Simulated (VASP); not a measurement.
Consider the following.

```yaml
crystal:
  lattice:
    - [0.00000, 2.40963, 2.40963]
    - [2.40963, 0.00000, 2.40963]
    - [2.40963, 2.40963, 0.00000]
  atoms:
    - { symbol: B, position: [0.26175, 0.24889, 0.23319] }
    - { symbol: As, position: [0.98825, 0.00111, 0.01681] }
```

Computed with PBE GGA, VASP's PBE PAW potentials (set 64) (plane waves; VASP). Numerical set-up: 400 eV cut-off, 8×8×8 Γ-centred mesh, Gaussian smearing of 0.010 eV, potentials B As.

Question: Predict the energy per atom (σ→0).

Answer: 
```yaml
energy per atom (σ→0): -5.665 eV/atom
```

The structure comes from a computed database's BAs entry; how it stands against other phases isn't given here. The cell was not relaxed at this level, atoms are displaced from their ideal sites.
